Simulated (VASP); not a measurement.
Here is the system:

```
HfN
1.0
    3.20630     0.00000     0.00000
    0.00000     4.53439     0.00000
    0.00000     0.00000    24.66663
Hf N
6 6
Direct
  0.00000   0.00000   0.33752
  0.50000   0.50000   0.40251
  0.00000   0.00000   0.46750
  0.50000   0.50000   0.53250
  0.00000   0.00000   0.59749
  0.50000   0.50000   0.66248
  0.50000   0.00000   0.40251
  0.00000   0.50000   0.33752
  0.50000   0.00000   0.53250
  0.00000   0.50000   0.46750
  0.50000   0.00000   0.66248
  0.00000   0.50000   0.59749
```

Calculation: PBE GGA, VASP's PBE PAW potentials (set 64) (plane waves; VASP). Run with PREC = Normal, EDIFF = 1E-5, 450 eV cut-off, 9×6×1 Γ-centred mesh, first-order Methfessel-Paxton smearing of 0.10 eV, potentials Hf_pv N.

**Question.** The ions are relaxed. What does this cell relax into?

**Answer.** 
```
HfN
1.0
    3.20630     0.00000     0.00000
    0.00000     4.53439     0.00000
    0.00000     0.00000    24.66663
Hf N
6 6
Cartesian
  0.00000   0.00000   8.41003
  1.60315   2.26719   9.83708
  0.00000   0.00000  11.50274
  1.60315   2.26719  13.16389
  0.00000   0.00000  14.82955
  1.60315   2.26719  16.25660
  1.60315   0.00000   9.90070
  0.00000   2.26719   8.40557
  1.60315   0.00000  13.12987
  0.00000   2.26719  11.53676
  1.60315   0.00000  16.26106
  0.00000   2.26719  14.76593
```

**Question.** How much energy does the relaxation gain?

**Answer.** The energy (σ→0) changes by -33.0 meV/atom, in 11 ionic steps.

The cell is a thin slab with vacuum, built from HfN (rock salt): (110) face.
